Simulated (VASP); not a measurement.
# A VASP study of LaCrSb3 (LDA + U): structure first, properties next, part 9 of 10

Aim: relax LaCrSb3 with LDA + U, compute its properties on that cell and hold them against experiment. The start is a computed cell from the Materials Project.

VASP 6.6.1; LDA, DFT+U (Cr d 4 eV), spin-polarised from a ferromagnetic start; plane waves and PAW (La, Cr_pv, Sb).

Still holding for the runs below: The magnetic state follows from one typed start and may not be the lowest. The k-mesh is coarse for a metal. A U on the itinerant d states of such a compound is hard to justify; it moves the bands at the Fermi level and favours large moments.

So far, largest spin moment in the PAW sphere (μB): step 2 (relaxing cell and atoms (LDA + U)) 3.73; step 7 (volume scan with LDA + U, volume scale 0.94) 3.66; step 9 (volume scan with LDA + U, volume scale 0.98) 3.71.

### Step 10. Volume scan with LDA + U, volume scale 1

File INCAR:

```
SYSTEM = LaCrSb3
PREC = Accurate
ENCUT = 400
EDIFF = 1E-06
NELM = 150
ISMEAR = 0
SIGMA = 0.05
LREAL = .FALSE.
ALGO = Normal
GGA = CA
NBANDS = 115
ISPIN = 2
MAGMOM = 0.012 0.012 0.012 0.012 3.733 3.733 3.733 3.733 -0.131 -0.131 -0.131 -0.131 -0.056 -0.056 -0.056 -0.056 0.012 0.012 0.012 0.012
LDAU = .TRUE.
LDAUTYPE = 2
LDAUL = -1 2 -1
LDAUU = 0 4 0
LDAUJ = 0 0 0
LDAUPRINT = 1
LASPH = .TRUE.
LMAXMIX = 6
AMIX = 0.2
BMIX = 1E-04
AMIX_MAG = 0.8
BMIX_MAG = 1E-04
LORBIT = 11
LWAVE = .FALSE.
LCHARG = .FALSE.
KPAR = 2
NCORE = 4
ISIF = 2
```

File POSCAR:

```
LaCrSb3
1.0
   13.2134181237      0.0000000000      0.0000000000
    0.0000000000      6.0351469925      0.0000000000
    0.0000000000      0.0000000000      6.3023428545
La Cr Sb
4 4 12
Direct
    0.6918619891      0.5001707157      0.2500000000
    0.3081380109      0.4998292843      0.7500000000
    0.6918619891      0.9998292843      0.7500000000
    0.3081380109      0.0001707157      0.2500000000
    0.0932577550      0.7500000000      0.5000000000
    0.9067422450      0.2500000000      0.0000000000
    0.9067422450      0.2500000000      0.5000000000
    0.0932577550      0.7500000000      0.0000000000
    0.9331496222      0.6262861678      0.2500000000
    0.0668503778      0.3737138322      0.7500000000
    0.9331496222      0.8737138322      0.7500000000
    0.0668503778      0.1262861678      0.2500000000
    0.7718095287      0.9932486428      0.2500000000
    0.2281904713      0.0067513472      0.7500000000
    0.7718095287      0.5067513572      0.7500000000
    0.2281904713      0.4932486528      0.2500000000
    0.4990425953      0.7500000000      0.5000000000
    0.5009574047      0.2500000000      0.0000000000
    0.5009574047      0.2500000000      0.5000000000
    0.4990425953      0.7500000000      0.0000000000
```

File KPOINTS:

```
Automatic mesh
0
Gamma
2 3 3
0 0 0
```

Potentials, in the order of the species: La, Cr_pv and Sb (LDA family, release 64).

The run is started by

```sh
> mpirun -np 8 vasp_std
```

Output:

```text
[... set-up lines as in an earlier step ...]
 entering main loop
       N       E                     dE             d eps       ncg     rms          rms(c)
DAV:   1     0.157476697249E+04    0.15748E+04   -0.47099E+04  3920   0.124E+03
DAV:   2     0.203493324730E+03   -0.13713E+04   -0.12686E+04  3984   0.357E+02
DAV:   3    -0.741979348600E+02   -0.27769E+03   -0.25012E+03  4008   0.161E+02
DAV:   4    -0.119509103355E+03   -0.45311E+02   -0.39980E+02  5925   0.585E+01
[...]
DAV:  22    -0.120544474422E+03   -0.13320E-06   -0.20285E-05  5752   0.164E-02    0.140E-02
DAV:  23    -0.120544475742E+03   -0.13193E-05   -0.64200E-06  4808   0.858E-03    0.985E-03
DAV:  24    -0.120544476169E+03   -0.42775E-06   -0.11201E-06  2832   0.513E-03
   1 F= -.12054448E+03 E0= -.12053983E+03  d E =-.929818E-02  mag=    14.9543
```

Elapsed: 1.8 min, on 8 MPI ranks of Intel Xeon 6975P-C (Granite Rapids), shared host; peak memory 2.4 GiB.

From OUTCAR (step 10):

```text
  Total       -0.0853801      0.0014784     -0.0179958      0.0000000      0.0000000      0.0000000
  in kB       -0.2721836      0.0047131     -0.0573689      0.0000000      0.0000000      0.0000000
  external PRESSURE =      -0.1082798 kB  Pullay stress =       0.0000000 kB

 POSITION                                       TOTAL-FORCE (eV/Angst)
 -----------------------------------------------------------------------------------
      9.14186      3.01860      1.57559        -0.002509      0.003728      0.000000
      4.07156      3.01654      4.72676         0.002509     -0.003728      0.000000
      9.14186      6.03412      4.72676        -0.002509     -0.003728      0.000000
      4.07156      0.00103      1.57559         0.002509      0.003728     -0.000000
      1.23225      4.52636      3.15117         0.002639      0.000000     -0.000000
     11.98116      1.50879      0.00000        -0.002639      0.000000      0.000000
     11.98116      1.50879      3.15117        -0.002639      0.000000      0.000000
      1.23225      4.52636      0.00000         0.002639      0.000000      0.000000
     12.33010      3.77973      1.57559         0.000290      0.001511     -0.000000
      0.88332      2.25542      4.72676        -0.000290     -0.001511      0.000000
     12.33010      5.27299      4.72676         0.000290     -0.001511      0.000000
      0.88332      0.76216      1.57559        -0.000290      0.001511      0.000000
     10.19824      5.99440      1.57559        -0.006575      0.003092     -0.000000
      3.01518      0.04075      4.72676         0.006575     -0.003092      0.000000
[...]
-----------------------------------------------------------------------------------
    total drift:                               -0.000008      0.000000      0.000000

  FREE ENERGIE OF THE ION-ELECTRON SYSTEM (eV)
  ---------------------------------------------------
  free  energy   TOTEN  =      -120.5444761693 eV

  energy  without entropy=     -120.5351779906  energy(sigma->0) =     -120.53982708

 magnetization (x)
# of ion       s       p       d       f       tot
--------------------------------------------------
    1       -0.002  -0.002   0.009   0.007   0.012
    2       -0.002  -0.002   0.009   0.007   0.012
    3       -0.002  -0.002   0.009   0.007   0.012
    4       -0.002  -0.002   0.009   0.007   0.012
    5        0.030   0.023   3.680   0.000   3.733
    6        0.030   0.023   3.680   0.000   3.733
    7        0.030   0.023   3.680   0.000   3.733
    8        0.030   0.023   3.680   0.000   3.733
    9       -0.007  -0.132   0.008   0.000  -0.131
   10       -0.007  -0.132   0.008   0.000  -0.131
   11       -0.007  -0.132   0.008   0.000  -0.131
   12       -0.007  -0.132   0.008   0.000  -0.131
   13       -0.005  -0.056   0.006   0.000  -0.056
[...]
--------------------------------------------------
tot          0.071  -0.628  14.811   0.027  14.281

[... 2 parts as in an earlier step ...]

[... 1 further part left out ...]
[key lines of the parts left out:]
E-fermi :   8.6001
```

The pressure falls from 1.55 to -0.01 GPa.

The run ends at a pressure of -0.01 GPa, with forces up to 0.0073 eV/Å.

### Step 11. Volume scan with LDA + U, volume scale 1.02

INCAR is that of step 10.

POSCAR: that of step 10 with these lines changed.

```diff
@@ -2,5 +2,5 @@
 1.0
-   13.2134181237      0.0000000000      0.0000000000
-    0.0000000000      6.0351469925      0.0000000000
-    0.0000000000      0.0000000000      6.3023428545
+   13.3009267542      0.0000000000      0.0000000000
+    0.0000000000      6.0751160182      0.0000000000
+    0.0000000000      0.0000000000      6.3440814408
 La Cr Sb
```

KPOINTS is that of step 10.

The run is started by

```sh
> mpirun -np 8 vasp_std
```

Output:

```text
[... set-up lines as in an earlier step ...]
 entering main loop
       N       E                     dE             d eps       ncg     rms          rms(c)
DAV:   1     0.158375957391E+04    0.15838E+04   -0.46690E+04  3851   0.124E+03
DAV:   2     0.203905495920E+03   -0.13799E+04   -0.12785E+04  3984   0.357E+02
DAV:   3    -0.741346972882E+02   -0.27804E+03   -0.25099E+03  4007   0.161E+02
DAV:   4    -0.119041995339E+03   -0.44907E+02   -0.39390E+02  5901   0.582E+01
[...]
DAV:  22    -0.120509575589E+03    0.37792E-05   -0.15148E-05  5560   0.141E-02    0.166E-02
DAV:  23    -0.120509576992E+03   -0.14025E-05   -0.74813E-06  4904   0.102E-02    0.837E-03
DAV:  24    -0.120509577672E+03   -0.68007E-06   -0.28231E-06  3400   0.642E-03
   1 F= -.12050958E+03 E0= -.12050503E+03  d E =-.910006E-02  mag=    15.0223
```

The job ended after 1.9 min (8 MPI ranks; peak memory 2.4 GiB).

Parts of OUTCAR (step 11):

```text
  Total       -4.4784430     -5.0483962     -3.9764845      0.0000000      0.0000000      0.0000000
  in kB      -13.9969176    -15.7782484    -12.4280975      0.0000000      0.0000000      0.0000000
  external PRESSURE =     -14.0677545 kB  Pullay stress =       0.0000000 kB

 POSITION                                       TOTAL-FORCE (eV/Angst)
 -----------------------------------------------------------------------------------
      9.20241      3.03860      1.58602         0.000248      0.014390     -0.000000
      4.09852      3.03652      4.75806        -0.000248     -0.014390     -0.000000
      9.20241      6.07408      4.75806         0.000248     -0.014390     -0.000000
      4.09852      0.00104      1.58602        -0.000248      0.014390     -0.000000
      1.24041      4.55634      3.17204        -0.028743      0.000000     -0.000000
     12.06051      1.51878      0.00000         0.028743      0.000000     -0.000000
     12.06051      1.51878      3.17204         0.028743      0.000000     -0.000000
      1.24041      4.55634      0.00000        -0.028743      0.000000     -0.000000
     12.41175      3.80476      1.58602         0.018554     -0.003119     -0.000000
      0.88917      2.27035      4.75806        -0.018554      0.003119      0.000000
     12.41175      5.30791      4.75806         0.018554      0.003119      0.000000
      0.88917      0.76720      1.58602        -0.018554     -0.003119      0.000000
     10.26578      6.03410      1.58602         0.023722      0.003820     -0.000000
      3.03514      0.04102      4.75806        -0.023722     -0.003820      0.000000
[...]
-----------------------------------------------------------------------------------
    total drift:                               -0.000008      0.000000      0.000000

  FREE ENERGIE OF THE ION-ELECTRON SYSTEM (eV)
  ---------------------------------------------------
  free  energy   TOTEN  =      -120.5095776720 eV

  energy  without entropy=     -120.5004776110  energy(sigma->0) =     -120.50502764

 magnetization (x)
# of ion       s       p       d       f       tot
--------------------------------------------------
    1       -0.002  -0.002   0.008   0.006   0.011
    2       -0.002  -0.002   0.008   0.006   0.011
    3       -0.002  -0.002   0.008   0.006   0.011
    4       -0.002  -0.002   0.008   0.006   0.011
    5        0.030   0.023   3.701   0.000   3.754
    6        0.030   0.023   3.701   0.000   3.754
    7        0.030   0.023   3.701   0.000   3.754
    8        0.030   0.023   3.701   0.000   3.754
    9       -0.006  -0.135   0.007   0.000  -0.134
   10       -0.006  -0.135   0.007   0.000  -0.134
   11       -0.006  -0.135   0.007   0.000  -0.134
   12       -0.006  -0.135   0.007   0.000  -0.134
   13       -0.005  -0.057   0.005   0.000  -0.056
[...]
--------------------------------------------------
tot          0.074  -0.639  14.888   0.025  14.348

[... 1 part as in an earlier step ...]

[... 2 further parts left out ...]
[key lines of the parts left out:]
E-fermi :   8.3624
```

Spin moment in the PAW sphere by atom:

```tsv
atom	spin moment in the PAW sphere (μB)
La1	0.01
La2	0.01
La3	0.01
La4	0.01
Cr5	3.75
Cr6	3.75
Cr7	3.75
Cr8	3.75
Sb9	-0.13
Sb10	-0.13
Sb11	-0.13
Sb12	-0.13
Sb13	-0.06
Sb14	-0.06
Sb15	-0.06
Sb16	-0.06
Sb17	0.01
Sb18	0.01
Sb19	0.01
Sb20	0.01
```

The pressure falls from -0.01 to -1.41 GPa.

The run ends at a pressure of -1.41 GPa, with forces up to 0.029 eV/Å.

### Step 12. Volume scan with LDA + U, volume scale 1.04

INCAR is that of step 11.

POSCAR: that of step 11 with these lines changed.

```diff
@@ -2,5 +2,5 @@
 1.0
-   13.3009267542      0.0000000000      0.0000000000
-    0.0000000000      6.0751160182      0.0000000000
-    0.0000000000      0.0000000000      6.3440814408
+   13.3872988286      0.0000000000      0.0000000000
+    0.0000000000      6.1145659289      0.0000000000
+    0.0000000000      0.0000000000      6.3852779291
 La Cr Sb
```

KPOINTS is that of step 11.

The run is started by

```sh
> mpirun -np 8 vasp_std
```

Output:

```text
[... set-up lines as in an earlier step ...]
 entering main loop
       N       E                     dE             d eps       ncg     rms          rms(c)
DAV:   1     0.157068161744E+04    0.15707E+04   -0.46611E+04  3867   0.123E+03
DAV:   2     0.195853713605E+03   -0.13748E+04   -0.12749E+04  4000   0.354E+02
DAV:   3    -0.776965577800E+02   -0.27355E+03   -0.24740E+03  4082   0.159E+02
DAV:   4    -0.118955990095E+03   -0.41259E+02   -0.36392E+02  5885   0.565E+01
[...]
DAV:  22    -0.120391600324E+03    0.65666E-05   -0.15052E-05  5584   0.122E-02    0.249E-02
DAV:  23    -0.120391602338E+03   -0.20144E-05   -0.99027E-06  5200   0.138E-02    0.997E-03
DAV:  24    -0.120391602430E+03   -0.91557E-07   -0.62328E-06  4472   0.843E-03
   1 F= -.12039160E+03 E0= -.12038718E+03  d E =-.884525E-02  mag=    15.0831
```

Run time: 1.8 min. Hardware: 8 MPI ranks; peak memory 2.4 GiB.

From OUTCAR (step 12):

```text
  Total       -8.6078027     -9.7766834     -7.7030836      0.0000000     -0.0000000      0.0000000
  in kB      -26.3854490    -29.9684127    -23.6122189      0.0000000     -0.0000000      0.0000000
  external PRESSURE =     -26.6553602 kB  Pullay stress =       0.0000000 kB

 POSITION                                       TOTAL-FORCE (eV/Angst)
 -----------------------------------------------------------------------------------
      9.26216      3.05833      1.59632         0.004304      0.024357      0.000000
      4.12514      3.05624      4.78896        -0.004304     -0.024357     -0.000000
      9.26216      6.11352      4.78896         0.004304     -0.024357      0.000000
      4.12514      0.00104      1.59632        -0.004304      0.024357     -0.000000
      1.24847      4.58592      3.19264        -0.057039     -0.000000     -0.000000
     12.13883      1.52864      0.00000         0.057039     -0.000000     -0.000000
     12.13883      1.52864      3.19264         0.057039     -0.000000     -0.000000
      1.24847      4.58592      0.00000        -0.057039     -0.000000      0.000000
     12.49235      3.82947      1.59632         0.034069     -0.008895     -0.000000
      0.89495      2.28510      4.78896        -0.034069      0.008895      0.000000
     12.49235      5.34238      4.78896         0.034069      0.008895     -0.000000
      0.89495      0.77219      1.59632        -0.034069     -0.008895      0.000000
     10.33244      6.07328      1.59632         0.053958      0.003566      0.000000
      3.05485      0.04128      4.78896        -0.053958     -0.003566     -0.000000
[...]
-----------------------------------------------------------------------------------
    total drift:                               -0.000008     -0.000000      0.000000

  FREE ENERGIE OF THE ION-ELECTRON SYSTEM (eV)
  ---------------------------------------------------
  free  energy   TOTEN  =      -120.3916024296 eV

  energy  without entropy=     -120.3827571823  energy(sigma->0) =     -120.38717981

 magnetization (x)
# of ion       s       p       d       f       tot
--------------------------------------------------
    1       -0.002  -0.002   0.007   0.006   0.009
    2       -0.002  -0.002   0.007   0.006   0.009
    3       -0.002  -0.002   0.007   0.006   0.009
    4       -0.002  -0.002   0.007   0.006   0.009
    5        0.031   0.023   3.720   0.000   3.773
    6        0.031   0.023   3.720   0.000   3.773
    7        0.031   0.023   3.720   0.000   3.773
    8        0.031   0.023   3.720   0.000   3.773
    9       -0.006  -0.137   0.007   0.000  -0.136
   10       -0.006  -0.137   0.007   0.000  -0.136
   11       -0.006  -0.137   0.007   0.000  -0.136
   12       -0.006  -0.137   0.007   0.000  -0.136
   13       -0.005  -0.057   0.005   0.000  -0.057
[...]
--------------------------------------------------
tot          0.077  -0.649  14.959   0.024  14.411

[... 1 part as in an earlier step ...]

[... 2 further parts left out ...]
[key lines of the parts left out:]
E-fermi :   8.1327
```

The pressure falls from -1.41 to -2.67 GPa.

The run ends at a pressure of -2.67 GPa, with forces up to 0.057 eV/Å.

### Step 13. Volume scan with LDA + U, volume scale 1.06

A prediction first. A parabola through the 6 pressures of evenly scaled cells so far, P = -0.01 -74.1 t +170 t² GPa with t = ln(V/V₁) and V₁ the volume at scale 1, gives -3.76 GPa at t = +0.0583.

INCAR is that of step 12.

POSCAR: that of step 12 with these lines changed.

```diff
@@ -2,5 +2,5 @@
 1.0
-   13.3872988286      0.0000000000      0.0000000000
-    0.0000000000      6.1145659289      0.0000000000
-    0.0000000000      0.0000000000      6.3852779291
+   13.4725705470      0.0000000000      0.0000000000
+    0.0000000000      6.1535132588      0.0000000000
+    0.0000000000      0.0000000000      6.4259495857
 La Cr Sb
```

KPOINTS is that of step 12.

The run is started by

```sh
> mpirun -np 8 vasp_std
```

Output:

```text
[... set-up lines as in an earlier step ...]
 entering main loop
       N       E                     dE             d eps       ncg     rms          rms(c)
DAV:   1     0.156600289778E+04    0.15660E+04   -0.46841E+04  3891   0.123E+03
DAV:   2     0.200740323655E+03   -0.13653E+04   -0.12647E+04  3944   0.352E+02
DAV:   3    -0.746203813416E+02   -0.27536E+03   -0.24935E+03  4016   0.160E+02
DAV:   4    -0.118425809149E+03   -0.43805E+02   -0.38504E+02  5960   0.569E+01
[...]
DAV:  21    -0.120198430943E+03   -0.85973E-05   -0.67044E-05  6488   0.283E-02    0.301E-02
DAV:  22    -0.120198425940E+03    0.50028E-05   -0.15712E-05  5888   0.128E-02    0.251E-02
DAV:  23    -0.120198426229E+03   -0.28851E-06   -0.79583E-06  4840   0.124E-02
   1 F= -.12019843E+03 E0= -.12019411E+03  d E =-.864077E-02  mag=    15.1388
```

Elapsed: 1.8 min, on 8 MPI ranks; peak memory 2.4 GiB; 14 min of CPU time.

From OUTCAR (step 13):

```text
  Total      -12.5385606    -14.2502585    -11.2608451      0.0000000      0.0000000      0.0000000
  in kB      -37.7092022    -42.8570627    -33.8665256      0.0000000      0.0000000      0.0000000
  external PRESSURE =     -38.1442635 kB  Pullay stress =       0.0000000 kB

 POSITION                                       TOTAL-FORCE (eV/Angst)
 -----------------------------------------------------------------------------------
      9.32116      3.07781      1.60649         0.009256      0.033738      0.000000
      4.15141      3.07571      4.81946        -0.009256     -0.033738     -0.000000
      9.32116      6.15246      4.81946         0.009256     -0.033738      0.000000
      4.15141      0.00105      1.60649        -0.009256      0.033738     -0.000000
      1.25642      4.61513      3.21297        -0.081635      0.000000     -0.000000
     12.21615      1.53838      0.00000         0.081635      0.000000      0.000000
     12.21615      1.53838      3.21297         0.081635      0.000000      0.000000
      1.25642      4.61513      0.00000        -0.081635      0.000000     -0.000000
     12.57192      3.85386      1.60649         0.048630     -0.013912     -0.000000
      0.90065      2.29965      4.81946        -0.048630      0.013912      0.000000
     12.57192      5.37641      4.81946         0.048630      0.013912      0.000000
      0.90065      0.77710      1.60649        -0.048630     -0.013912     -0.000000
     10.39826      6.11197      1.60649         0.078399      0.003936     -0.000000
      3.07431      0.04154      4.81946        -0.078399     -0.003936      0.000000
[...]
-----------------------------------------------------------------------------------
    total drift:                               -0.000008      0.000000      0.000000

  FREE ENERGIE OF THE ION-ELECTRON SYSTEM (eV)
  ---------------------------------------------------
  free  energy   TOTEN  =      -120.1984262288 eV

  energy  without entropy=     -120.1897854568  energy(sigma->0) =     -120.19410584

 magnetization (x)
# of ion       s       p       d       f       tot
--------------------------------------------------
    1       -0.002  -0.002   0.006   0.006   0.008
    2       -0.002  -0.002   0.006   0.006   0.008
    3       -0.002  -0.002   0.006   0.006   0.008
    4       -0.002  -0.002   0.006   0.006   0.008
    5        0.031   0.022   3.739   0.000   3.792
    6        0.031   0.022   3.739   0.000   3.792
    7        0.031   0.022   3.739   0.000   3.792
    8        0.031   0.022   3.739   0.000   3.792
    9       -0.006  -0.139   0.007   0.000  -0.138
   10       -0.006  -0.139   0.007   0.000  -0.138
   11       -0.006  -0.139   0.007   0.000  -0.138
   12       -0.006  -0.139   0.007   0.000  -0.138
   13       -0.005  -0.057   0.005   0.000  -0.058
[...]
--------------------------------------------------
tot          0.080  -0.659  15.026   0.022  14.469

[... 1 part as in an earlier step ...]

[... 2 further parts left out ...]
[key lines of the parts left out:]
E-fermi :   7.9104
```

Spin moment in the PAW sphere by atom:

```tsv
atom	spin moment in the PAW sphere (μB)
La1	0.01
La2	0.01
La3	0.01
La4	0.01
Cr5	3.79
Cr6	3.79
Cr7	3.79
Cr8	3.79
Sb9	-0.14
Sb10	-0.14
Sb11	-0.14
Sb12	-0.14
Sb13	-0.06
Sb14	-0.06
Sb15	-0.06
Sb16	-0.06
Sb17	0.01
Sb18	0.01
Sb19	0.01
Sb20	0.01
```

The pressure falls from -2.67 to -3.81 GPa. The parabola predicted -3.76 GPa, +0.06 GPa off.

### Step 14. The series together

Times are for 8 MPI ranks of Intel Xeon 6975P-C (Granite Rapids), shared host. The runs compared:

```tsv
no.	volume scale	energy above the lowest point (meV/atom)	pressure (GPa)	time	memory (GiB)
1	0.94	24.83	5.228	91 s	2.2
2	0.96	10.96	3.291	1.7 min	2.3
3	0.98	2.89	1.549	1.8 min	2.4
4	1	0	-0.01083	1.8 min	2.4
5	1.02	1.74	-1.407	1.9 min	2.4
6	1.04	7.63	-2.666	1.8 min	2.4
7	1.06	17.29	-3.814	1.8 min	2.4
```

(Continued in part 10 of 10.)

[Lines on the potential files, build, host, timing and source positions are cut from VASP's logs without a mark.]

[Logs are printed without paths, hosts, clocks, repeated set-up lines and the standing remarks that a program may print on its own settings, such as how far it seeks lower states.]

[Hosts, paths, dates, database ids (printed as entryN), source tags and the programs' standing remarks are cut or masked in the printed files.]

[A measured line is paired with the nearest computed mode of its activity, which favours agreement.]

[In band tables of VASP the shares of atoms and orbitals are scaled to a sum of 1 inside the atoms' spheres.]
